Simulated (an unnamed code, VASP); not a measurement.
## AlN: VASP beside the unnamed code

Aim: how closely do two programs agree when they are given the same cell, functional and k mesh? The cell is generated by rule, not measured, and may not be a known phase. The structure shown is the end of the unnamed-code relaxation below.

Calculated with the unnamed code; plane waves, with VASP 6.6.1 beside it; PBEsol.

The structure was built from a prototype and need not be the compound's stable phase.

## Step 1: The structure

It takes space group I4/mmm (No. 139, tetragonal). Conventional cell: a = 2.878 Å, b = 2.878 Å, c = 4.027 Å, α = 90.00°, β = 90.00°, γ = 90.00°. N has 6 Al at 2.01 to 2.04 Å nearest. Nearest to Al lie 6 N at 2.01 to 2.04 Å. Farther neighbours and most contacts between anions are not listed.

## Step 2: unnamed code: relaxation, PBEsol

The unnamed code runs on its default PAW (the set named soft_2) files.

This run makes the geometry at which the two programs are then compared.

Contents of input.yaml:

```yaml
crystal:
  lattice:
    - [2.878, 0.0, 0.0]
    - [0.0, 2.878, 0.0]
    - [0.0, 0.0, 4.0699253572]
  atoms:
    - { symbol: "N", position: [0.0, 0.0, 0.0] }
    - { symbol: Al, position: [0.5, 0.5, 0.0] }
    - { symbol: "N", position: [0.5, 0.5, 0.5] }
    - { symbol: Al, position: [0.0, 0.0, 0.5] }
kpoints:
  mp_grid: { grid: [8, 8, 6] }
scf:
  occupations: { method: fixed }
  max_iter: 120
hamiltonian:
  xc: pbesol
output: {}
relax:
  f_tol: 0.01
  max_steps: 40
  cell: { fix: [a, b, angles] }
```

Command:

```sh
> dft run input.yaml --threads 4 --pin off --max-ram 10240MiB --backend cpu --events-out ev --progress --plain --runs-dir out
```

Numbers of over 12 decimals in the logs are rounded to 6 here.

Log:

```text
Engine: dft, x86_64-unknown-linux-gnu
Pseudopotentials: kind: paw
Pseudopotential: N, paw, valence charge 5, recommended cutoff 420 eV (normal), N.paw
Pseudopotential: Al, paw, valence charge 3, recommended cutoff 420 eV (normal), Al.paw
Functional definition: PBEsol
  exchange = pbesol_x
  correlation = pbesol_c
Crystal: 4 atoms, lattice volume = 33.711 Å³
Basis set: ecut = 420 eV, 673 PW (Γ), exchange–correlation on 40×40×60 points (8 copies of the dense FFT grid, shifted against one another)
Bands: 12, of which v1, the nominal top of the filled ones, is band 8 counted from 1 (7 counted from 0)
Symmetry: 32 space group operations
Space group: I4/mmm (ITA 139), of the structure as read, at distance tolerance 3.2e-5 Å
k-points: 60 of 384
Non-local potential: N, projectors of the file, l = 0: 2, l = 1: 2, l = 2: 1
Non-local potential: Al, projectors of the file, l = 0: 2, l = 1: 2, l = 2: 1
PAW form: soft (Blöchl's): semilocal exchange-correlation on the pseudo side does not see the compensation charge
PAW frozen core: N, regenerated for the run's functional, and the local potential with it (the file was generated under x = pbe(κ = 0.804, μ = 0.219515), c = pbe(β = 0.066725))
PAW frozen core: Al, regenerated for the run's functional, and the local potential with it (the file was generated under x = pbe(κ = 0.804, μ = 0.219515), c = pbe(β = 0.066725))
PAW one-centre angular grid: N, 110 points (default); XC on 64 Gauss nodes
PAW one-centre angular grid: Al, 110 points (default); XC on 64 Gauss nodes
Initial density: superposition of atomic densities (neutral atoms: chi_scale 0, normalization atom), corrected by the library's trained network
Initial wavefunctions: pseudopotential atomic-orbital guess
Functional: x = pbesol(κ = 0.804, μ = 0.123457), c = pbesol(β = 0.046)
SCF iter   1: F=—  HF=-1811.508753 eV  |F-HF|=—  |Δ(HF+E_count)|=         —  Δρ=1.09e-2  dr2=3.85e-2  ethr=1.77e-3  ⟨swp⟩=5.1  Hψ=3933  notcnv=0  defer=73
preconditioner: auto → none  [insulator: Δε(μ)=4.236 eV  Ē_g=14.296 eV  n_scr=6 (ndim 8)  ℏωp=25.6 eV  f_vac=0.000  ε∞_Penn≈4.2]
SCF iter   2: F=—  HF=-1811.498079 eV  |F-HF|=—  |Δ(HF+E_count)|=   1.07e-2  Δρ=3.90e-3  dr2=3.54e-3  ethr=2.40e-4  ⟨swp⟩=2.5  Hψ=1639  notcnv=0  defer=116
SCF iter   3: F=—  HF=-1811.496979 eV  |F-HF|=—  |Δ(HF+E_count)|=   1.10e-3  Δρ=7.92e-4  dr2=6.64e-5  ethr=2.21e-5  ⟨swp⟩=2.0  Hψ=1212  notcnv=0  defer=113
SCF iter   4: F=—  HF=-1811.497163 eV  |F-HF|=—  |Δ(HF+E_count)|=   1.84e-4  Δρ=5.57e-5  dr2=3.43e-7  ethr=4.15e-7  ⟨swp⟩=1.4  Hψ=766  notcnv=0  defer=69
iter 5 did not close the SCF: its close was put off for the readings that it lacked (scf_convergence_deferred on its scf_iter line)
SCF iter   5: F=-1811.497163 eV  HF=-1811.497163 eV  |F-HF|=1.13e-9  |Δ(HF+E_count)|=   2.59e-8  Δρ=6.83e-6  dr2=6.13e-9  ethr=2.14e-9  ⟨swp⟩=2.5  Hψ=1113  notcnv=0  defer=70
SCF iter   6: F=-1811.497163 eV  HF=-1811.497163 eV  |F-HF|=1.86e-10  |Δ(HF+E_count)|=  5.90e-10  Δρ=1.17e-6  dr2=3.08e-10  ethr=3.83e-11  ⟨swp⟩=1.5  Hψ=2178  notcnv=0
SCF 1 converged in 6 iterations: F = -1811.497163 eV  dr2 = 3.08e-10
  greatest PAW one-centre occupation: 0.781 electrons in one spin orbital (limit 2), on the N atom at site 2 (counted from 0), in its partial waves of l = 0
relax step   1: F+E_penalty+E_count = -1811.49716307 eV  Δ(F+E_penalty+E_count) = +0.000e0 eV  max|allowed force component| = 9.836e-30 eV/Å  Δτ_max = 0.0000 Å  P = -4.651 GPa  Ω = 33.711 Å³  fix = [a, b, alpha, beta, gamma]  reactions: a -4.654, b -4.654 GPa  (6 SCF iters, dr2 threshold 1.00e-7 eV, accepted)
[...]
relax step   4: F+E_penalty+E_count = -1811.50354612 eV  Δ(F+E_penalty+E_count) = +4.662e-5 eV  max|allowed force component| = 2.478e-30 eV/Å  Δτ_max = 0.0000 Å  P = -1.960 GPa  Ω = 33.364 Å³  energy of the carried Pulay correction = +1.245e-3 eV  fix = [a, b, alpha, beta, gamma]  reactions: a -2.940, b -2.940 GPa  (3 SCF iters, dr2 threshold 1.18e-7 eV, accepted)
[...]
relax step   5: F+E_penalty+E_count = -1811.50240579 eV  Δ(F+E_penalty+E_count) = +1.140e-3 eV  max|allowed force component| = 1.790e-30 eV/Å  Δτ_max = 0.0000 Å  P = -2.018 GPa  Ω = 33.364 Å³  fix = [a, b, alpha, beta, gamma]  reactions: a -2.973, b -2.973 GPa  stress off target by 1.10e-1 GPa on what of the cell is left free  SCF on the basis re-selected at this cell (its energy is not comparable with the rows above)  (5 SCF iters)
[...]
relax step   6: F+E_penalty+E_count = -1811.50243766 eV  Δ(F+E_penalty+E_count) = -3.187e-5 eV  max|allowed force component| = 2.761e-30 eV/Å  Δτ_max = 0.0000 Å  P = -1.955 GPa  Ω = 33.356 Å³  energy of the carried Pulay correction = +2.922e-5 eV  fix = [a, b, alpha, beta, gamma]  reactions: a -2.933, b -2.933 GPa  (3 SCF iters, dr2 threshold 3.01e-8 eV, accepted)
[...]
relax step   7: F+E_penalty+E_count = -1811.50242397 eV  Δ(F+E_penalty+E_count) = +1.369e-5 eV  max|allowed force component| = 2.761e-30 eV/Å  Δτ_max = 0.0000 Å  P = -1.955 GPa  Ω = 33.356 Å³  fix = [a, b, alpha, beta, gamma]  reactions: a -2.933, b -2.933 GPa  stress off target by 2.10e-3 GPa on what of the cell is left free  SCF on the basis re-selected at this cell (its energy is not comparable with the rows above)  (5 SCF iters)
basis re-selected at this cell: Δ(F+E_penalty+E_count) = +1.369e-5 eV, ΔP = -0.000 GPa vs the last step (what re-selecting the basis moved, of the pressure what is left beyond the Pulay correction that the steps carried, after the strain that the cell walked since its last selection, with what the two solves' SCF thresholds leave and, on support functions, any second-order correction that the steps lacked; it is no m [...]
SCF converged after 5 iterations
Free energy (F): -1811.502424 eV
Harris-Foulkes:  -1811.502424 eV  (|F-HF|=1.59e-12)
Internal energy: -1811.502424 eV  (E = F + TS)
E sigma→0 (E₀):  -1811.502424 eV
Fermi energy:    11.038951 eV
--- Per-component energies (eV) ---
  E_band       = 74.608364
  E_kinetic    = 323.963419
  E_local      = -338.365170  (includes V_loc(G=0)·N_el)
  E_nonlocal   = 108.773114
  E_hartree    = 122.469220
  E_xc         = -204.174142
  E_vxc        = -218.794036  (∫ρ·V_xc dr)
  E_paw        = -1154.749127  (= ΣΔE_a)
  E_vpaw       = -45.907617  (= ΣTr[D̂ρ^β])
  E_aug_tail   = 0.000188  (compensation charges beyond the density's cutoff)
  E_ewald      = -669.514401
  E_core_change = 0.094476  (= ΣΔE_core)
  E_smearing   = -0.000000  (= −TS)
  E_closure    = 0.000000  (closes the sum)
  Σ components = -1811.502424   (vs F -1811.502424, Δ=0.00e0)
--- Forces (eV/Å), atoms counted from 1 ---
  atom   1  N     -0.00000000    -0.00000000     0.00000000
  atom   2  Al     0.00000000     0.00000000     0.00000000
  atom   3  N      0.00000000    -0.00000000    -0.00000000
  atom   4  Al    -0.00000000     0.00000000     0.00000000
  max |Σ_I F_I| component: 1.58e-30 eV/Å
--- Stress (GPa, compression-positive) ---
       -2.932988      -0.000000      -0.000000
       -0.000000      -2.932988      -0.000000
       -0.000000      -0.000000       0.002104
  P = ⅓ Tr σ = -1.9546 GPa (-19.546 kbar)
--- Relaxed structure (5 steps of the walk, 5 accepted, 2 SCFs on fresh bases) ---
  F+E_penalty+E_count = -1811.50242397 eV   max|allowed force component| = 2.761e-30 eV/Å   (the final SCF, on the basis selected at the relaxed cell)
  cell:  # Å, volume = 33.3556 Å³
    - [2.878, 0, 0]
    - [0, 2.878, 0]
    - [0, 0, 4.027051]
  atoms:
    - { symbol: N, position: [0, 0, 0] }
    - { symbol: Al, position: [0.5, 0.5, 0] }
    - { symbol: N, position: [0.5, 0.5, 0.500000] }
    - { symbol: Al, position: [0, 0, 0.500000] }
```

It took 1.6 s on 4 threads of Intel Xeon Platinum 8488C (Sapphire Rapids), shared host; peak memory 0.39 GiB.

Reading the cycles: dr2 is the Hartree energy of the density residual (eV), the measure of convergence; HF is the Harris–Foulkes estimate of the energy, which meets the free energy F at convergence.

## Step 3: VASP: single point, PBEsol

The same cell, functional and mesh now go to VASP, with its own data sets.

Lines of VASP's logs that name or quote its potential files are left out.

Contents of INCAR:

```
SYSTEM = AlN
PREC = Accurate
ENCUT = 600
EDIFF = 1E-06
NELM = 120
ISMEAR = 0
SIGMA = 0.01
LREAL = .FALSE.
ALGO = Normal
GGA = PS
NBANDS = 14
LORBIT = 11
LWAVE = .FALSE.
LCHARG = .FALSE.
ISIF = 2
LASPH = .TRUE.
GGA_COMPAT = .FALSE.
EFERMI = MIDGAP
```

Contents of POSCAR:

```
AlN
1.0
    2.8780000000      0.0000000000      0.0000000000
    0.0000000000      2.8780000000      0.0000000000
    0.0000000000      0.0000000000      4.0270505263
N Al
2 2
Direct
    0.0000000000      0.0000000000      0.0000000000
    0.5000000000      0.5000000000      0.5000000000
    0.5000000000      0.5000000000      0.0000000000
    0.0000000000      0.0000000000      0.5000000000
```

Contents of KPOINTS:

```
Automatic mesh
0
Gamma
8 8 6
0 0 0
```

PAW data sets: N and Al (PBE family, release 64).

Command:

```sh
> mpirun -np 1 vasp_std
```

Log:

```text
[banner, memory and clock lines left out]
running    1 mpi-ranks, on    1 nodes
 distrk:  each k-point on    1 cores,    1 groups
 distr:  one band on    1 cores,    1 groups

 POSCAR found type information on POSCAR N Al
 POSCAR found :  2 types and       4 ions
|                                                                             |
|               ----> ADVICE to this user running VASP <----                  |
|                                                                             |
|     You enforced a specific xc type in the INCAR file but a different       |
|     [... a line on the potential file left out ...]
|     I HOPE YOU KNOW WHAT YOU ARE DOING!                                     |
|                                                                             |

 LDA part: xc-table for (Slater+PW92), standard interpolation
 POSCAR, INCAR and KPOINTS ok, starting setup
 FFT: planning ... GRIDC
 FFT: planning ... GRID_SOFT
 FFT: planning ... GRID
 WAVECAR not read
 entering main loop
       N       E                     dE             d eps       ncg     rms          rms(c)
DAV:   1     0.438848487880E+02    0.43885E+02   -0.80744E+03  1680   0.118E+03
DAV:   2    -0.307610297569E+02   -0.74646E+02   -0.67085E+02  2358   0.219E+02
DAV:   3    -0.340927263503E+02   -0.33317E+01   -0.33149E+01  2310   0.477E+01
DAV:   4    -0.341123019981E+02   -0.19576E-01   -0.19570E-01  1866   0.414E+00
DAV:   5    -0.341124850265E+02   -0.18303E-03   -0.18302E-03  2220   0.423E-01    0.102E+01
DAV:   6    -0.309479985651E+02    0.31645E+01   -0.77065E+00  2136   0.224E+01    0.371E+00
DAV:   7    -0.309260410181E+02    0.21958E-01   -0.65902E-01  2004   0.608E+00    0.255E+00
DAV:   8    -0.309015862366E+02    0.24455E-01   -0.55624E-02  1890   0.227E+00    0.489E-01
DAV:   9    -0.308974897157E+02    0.40965E-02   -0.11574E-02  2196   0.862E-01    0.217E-01
DAV:  10    -0.308976873689E+02   -0.19765E-03   -0.16399E-03  2092   0.299E-01    0.161E-01
DAV:  11    -0.308975658873E+02    0.12148E-03   -0.31656E-04  2076   0.141E-01    0.285E-02
DAV:  12    -0.308975655994E+02    0.28786E-06   -0.10216E-05  2136   0.299E-02    0.866E-03
DAV:  13    -0.308975652182E+02    0.38123E-06   -0.20981E-06  1790   0.115E-02
   1 F= -.30897565E+02 E0= -.30897565E+02  d E =0.000000E+00
```

Parts of OUTCAR (step 3):

```text
ion  position               nearest neighbor table
   1  0.000  0.000  0.000-   4 2.01   4 2.01   3 2.04   3 2.04   3 2.04   3 2.04
   2  0.500  0.500  0.500-   3 2.01   3 2.01   4 2.04   4 2.04   4 2.04   4 2.04
   3  0.500  0.500  0.000-   2 2.01   2 2.01   1 2.04   1 2.04   1 2.04   1 2.04   4 2.86   4 2.86
                             4 2.86   4 2.86   4 2.86   4 2.86   4 2.86   4 2.86
   4  0.000  0.000  0.500-   1 2.01   1 2.01   2 2.04   2 2.04   2 2.04   2 2.04   3 2.86   3 2.86
                             3 2.86   3 2.86   3 2.86   3 2.86   3 2.86   3 2.86

  LATTYP: Found a simple tetragonal cell.
 ALAT       =     2.8780000000
 C/A-ratio  =     1.3992531363

 Subroutine GETGRP returns: Found 16 space group operations
 (whereof 16 operations were pure point group operations)

The static configuration has the point symmetry D_4h.

 Found     60 irreducible k-points:

   k-points           NKPTS =     60   k-points in BZ     NKDIM =     60   number of bands    NBANDS=     14

   dimension x,y,z NGX =    24 NGY =   24 NGZ =   32
   dimension x,y,z NGXF=    48 NGYF=   48 NGZF=   64

   ENCUT  =  600.0 eV  44.10 Ry    6.64 a.u.   5.75  5.75  8.04*2*pi/ulx,y,z

   NELECT =      16.0000    total number of electrons

 k-points in reciprocal lattice and weights: Automatic mesh
   0.00000000  0.00000000  0.00000000       0.003
   0.12500000  0.00000000  0.00000000       0.010
   0.25000000  0.00000000  0.00000000       0.010
   0.37500000  0.00000000  0.00000000       0.010
   0.50000000  0.00000000  0.00000000       0.005
   0.12500000  0.12500000  0.00000000       0.010
   0.25000000  0.12500000  0.00000000       0.021
   0.37500000  0.12500000  0.00000000       0.021
   0.50000000  0.12500000  0.00000000       0.010
[...]
0.50000000  0.37500000  0.50000000       0.010
   0.50000000  0.50000000  0.50000000       0.003

 average (electrostatic) potential at core
       1 -57.1219       2 -57.1219       3 -68.9890       4 -68.9890

 E-fermi :  11.9819

 k-point     1 :       0.0000    0.0000    0.0000
  band No.  band energies     occupation
    ...
      4       6.9163      2.00000
      5       6.9163      2.00000
      6       9.7151      2.00000
      7       9.7931      2.00000
      8       9.7931      2.00000
      9      14.1707      0.00000
     10      14.8538      0.00000
     11      15.3040      0.00000
     12      21.7186      0.00000
     13      21.7186      0.00000
    ...

 k-point     2 :       0.1250    0.0000    0.0000
  band No.  band energies     occupation
    ...
      4       5.9130      2.00000
      5       7.0478      2.00000
      6       8.8375      2.00000
      7       9.4003      2.00000
      8       9.7407      2.00000
      9      14.6223      0.00000
     10      15.9876      0.00000
     11      16.0996      0.00000
     12      20.7333      0.00000
     13      21.9959      0.00000
    ...

 k-point     3 :       0.2500    0.0000    0.0000
  band No.  band energies     occupation
    ...
      4       4.3103      2.00000
      5       6.9837      2.00000
      6       7.4236      2.00000
      7       8.4694      2.00000
      8       9.5526      2.00000
      9      15.4077      0.00000
     10      17.1613      0.00000
     11      18.8026      0.00000
     12      19.7055      0.00000
     13      22.0642      0.00000
    ...

  Total       -0.6618940     -0.6618940     -0.0468068      0.0000000      0.0000000     -0.0000000
  in kB      -31.7929170    -31.7929170     -2.2482849      0.0000000      0.0000000     -0.0000000
  external PRESSURE =     -21.9447063 kB  Pullay stress =       0.0000000 kB

  energy-cutoff  :      600.00
  volume of cell :       33.36
      direct lattice vectors                 reciprocal lattice vectors
     2.878000000  0.000000000  0.000000000     0.347463516  0.000000000  0.000000000
     0.000000000  2.878000000  0.000000000     0.000000000  0.347463516  0.000000000
     0.000000000  0.000000000  4.027050526     0.000000000  0.000000000  0.248320699

 POSITION                                       TOTAL-FORCE (eV/Angst)
 -----------------------------------------------------------------------------------
      0.00000      0.00000      0.00000        -0.000000     -0.000000     -0.000000
      1.43900      1.43900      2.01353        -0.000000     -0.000000      0.000000
      1.43900      1.43900      0.00000         0.000000      0.000000     -0.000000
      0.00000      0.00000      2.01353        -0.000000     -0.000000     -0.000000
 -----------------------------------------------------------------------------------
    total drift:                                0.000000      0.000000     -0.000000

  FREE ENERGIE OF THE ION-ELECTRON SYSTEM (eV)
  ---------------------------------------------------
  free  energy   TOTEN  =       -30.8975652182 eV

  energy  without entropy=      -30.8975652182  energy(sigma->0) =      -30.89756522

 total charge
# of ion       s       p       d       tot
------------------------------------------
    1        1.210   2.626   0.000   3.836
    2        1.210   2.626   0.000   3.836
    3        0.318   0.404   0.000   0.721
    4        0.318   0.404   0.000   0.721
--------------------------------------------------
tot          3.055   6.059   0.000   9.114

[... 3 further parts left out ...]
```

The run ends at a pressure of -2.19 GPa.

## Step 4: Comparison

Known differences besides the potentials themselves: fixed occupations in the unnamed code, narrow Gaussian smearing in VASP; the cutoff is 420 eV in the unnamed code and 600 eV in VASP; the unnamed code makes its cores anew for this functional, VASP keeps those of its PBE data sets; the unnamed code's pressure holds a Pulay correction, VASP's none. Total energies have different zeros and are not compared.

Compared:

| quantity | unnamed code | VASP | difference |
| --- | --- | --- | --- |
| pressure (GPa) | -1.95 | -2.19 | +0.24 |
| gap on the k mesh (eV) | 4.383 | 4.378 | +0.005 |

A gap on the mesh is an upper bound, since the band edges may lie between its points.

## Step 5: Outcome

```
difference in gap on the k mesh (single point, PBEsol) : 0.0049 eV
```

The difference in gap on the k mesh is 0.0049 eV (single point, PBEsol), within the 0.08 eV picked in this series as the mark of a large difference. Such differences can come from data sets, numerical settings and the points named under the comparisons, not from the functional's error against experiment.

[Lines on the potential files, build, host, timing and source positions are cut from VASP's logs without a mark.]

[Logs are printed without paths, hosts, clocks, repeated set-up lines and the standing remarks that a program may print on its own settings, such as how far it seeks lower states.]

[Hosts, paths, dates, database ids (printed as entryN), source tags and the programs' standing remarks are cut or masked in the printed files.]

[VASP runs that did not converge can be left out without a line of their own.]
